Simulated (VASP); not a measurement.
Calculation: PBEsol GGA, VASP's PBE PAW potentials (set 64) (plane waves; VASP 6.6.1).

The input files of a VASP run:

KPOINTS:
```
Automatic mesh
0
Gamma
5 5 5
0 0 0
```

### POSCAR
```
Si2N2O
5.2516260
  0.8504961437  -0.5259813681   0.0000000000
  0.8504961437   0.5259813681   0.0000000000
  0.0000000000   0.0000000000   0.9273030724
Si N O
4 4 2
Direct
  0.3273963547   0.0266096114   0.7797670356
  0.6726036453   0.9733903886   0.2797670356
  0.9733903886   0.6726036453   0.7797670356
  0.0266096114   0.3273963547   0.2797670356
  0.3429056238   0.0956767559   0.3264009491
  0.6570943762   0.9043232441   0.8264009491
  0.9043232441   0.6570943762   0.3264009491
  0.0956767559   0.3429056238   0.8264009491
  0.2093262986   0.7906737014   0.7949340305
  0.7906737014   0.2093262986   0.2949340305
```

### INCAR
```
ALGO  =  Normal
DIPOL  =  0.123 0.137 0.151
EDIFF  =  1E-7
ENCUT  =  520
GGA  =  PS
ISIF  =  2
ISMEAR  =  0
LASPH  =  .TRUE.
LCALCPOL  =  .TRUE.
LCHARG  =  .FALSE.
LREAL  =  .FALSE.
LWAVE  =  .FALSE.
NELM  =  100
PREC  =  Accurate
SIGMA  =  0.01
SYSTEM  =  Si2N2O
```

POTCAR, in this order: Si N O (PBE.64 set). Program: vasp_std.

Output

**OSZICAR**
```
       N       E                     dE             d eps       ncg     rms          rms(c)
DAV:   1     0.273181369771E+03    0.27318E+03   -0.24498E+04  1620   0.147E+03
DAV:   2    -0.718135596830E+02   -0.34499E+03   -0.33428E+03  2206   0.317E+02
DAV:   3    -0.922012851019E+02   -0.20388E+02   -0.20292E+02  1944   0.860E+01
DAV:   4    -0.925473979056E+02   -0.34611E+00   -0.34507E+00  2040   0.120E+01
DAV:   5    -0.925551824368E+02   -0.77845E-02   -0.77807E-02  1890   0.173E+00    0.281E+01
DAV:   6    -0.792884995365E+02    0.13267E+02   -0.50457E+01  1926   0.362E+01    0.130E+01
DAV:   7    -0.790721907353E+02    0.21631E+00   -0.27159E+00  2122   0.903E+00    0.555E+00
DAV:   8    -0.789742937629E+02    0.97897E-01   -0.20026E-01  1938   0.291E+00    0.210E+00
DAV:   9    -0.789650585306E+02    0.92352E-02   -0.42292E-02  1938   0.145E+00    0.337E-01
DAV:  10    -0.789667949787E+02   -0.17364E-02   -0.12172E-02  2120   0.748E-01    0.216E-01
DAV:  11    -0.789673549289E+02   -0.55995E-03   -0.26610E-03  2082   0.387E-01    0.101E-01
DAV:  12    -0.789677475098E+02   -0.39258E-03   -0.65986E-04  1926   0.160E-01    0.271E-02
DAV:  13    -0.789677652708E+02   -0.17761E-04   -0.16850E-04  2034   0.907E-02    0.158E-02
DAV:  14    -0.789677768575E+02   -0.11587E-04   -0.24898E-05  1938   0.332E-02    0.797E-03
DAV:  15    -0.789677799529E+02   -0.30954E-05   -0.79967E-06  1980   0.169E-02    0.368E-03
DAV:  16    -0.789677801252E+02   -0.17231E-06   -0.11710E-06  2290   0.666E-03    0.142E-03
DAV:  17    -0.789677801073E+02    0.17905E-07   -0.12455E-07  1284   0.288E-03
   1 F= -.78967780E+02 E0= -.78967780E+02  d E =-.307493E-65
```

OUTCAR:
```
------------------------ aborting loop because EDIFF is reached ----------------------------------------
  FORCE on cell =-STRESS in cart. coord.  units (eV):
  Direction    XX          YY          ZZ          XY          YZ          ZX
  --------------------------------------------------------------------------------------
  Total       10.7704081     34.8014530     -6.5867176      0.0000000      0.0000000      0.0000000
  in kB      143.6041424    464.0151771    -87.8221072      0.0000000      0.0000000      0.0000000
  external PRESSURE =     173.2657374 kB  Pullay stress =       0.0000000 kB
  volume of cell :      120.16
      direct lattice vectors                 reciprocal lattice vectors
     4.466487661 -2.762257428  0.000000000     0.111944785 -0.181011369  0.000000000
     4.466487661  2.762257428  0.000000000     0.111944785  0.181011369  0.000000000
     0.000000000  0.000000000  4.869848925     0.000000000  0.000000000  0.205345179
 POSITION                                       TOTAL-FORCE (eV/Angst)
 -----------------------------------------------------------------------------------
      1.58116     -0.83085      3.79735        -2.541191     -0.422697     -2.770012
      7.35181      0.83085      1.36242         2.541191      0.422697     -2.770012
      7.35181     -0.83085      3.79735         2.541191     -0.422697     -2.770012
      1.58116      0.83085      1.36242        -2.541191      0.422697     -2.770012
      1.95892     -0.68291      1.58952        -1.857968     -0.620199      2.740024
      6.97405      0.68291      4.02445         1.857968      0.620199      2.740024
      6.97405     -0.68291      1.58952         1.857968     -0.620199      2.740024
      1.95892      0.68291      4.02445        -1.857968      0.620199      2.740024
      4.46649      1.60583      3.87121         0.000000     -0.093119      0.059976
      4.46649     -1.60583      1.43628         0.000000      0.093119      0.059976
 -----------------------------------------------------------------------------------
    total drift:                               -0.000001      0.000000      0.000763
  FREE ENERGIE OF THE ION-ELECTRON SYSTEM (eV)
  ---------------------------------------------------
  free  energy   TOTEN  =       -78.9677801073 eV

  energy  without entropy=      -78.9677801073  energy(sigma->0) =      -78.96778011

            Ionic dipole moment: p[ion]=(   -55.74177    -1.85624   -22.91020 ) |e| Angst

 Total electronic dipole moment: p[elc]=(    -0.00000    -0.00000     3.78112 ) |e| Angst
```
(Selected blocks of OUTCAR.)

The structure comes from a computed database's Si2N2O entry (Cmc2_1), a phase known from measurement. It was relaxed first.
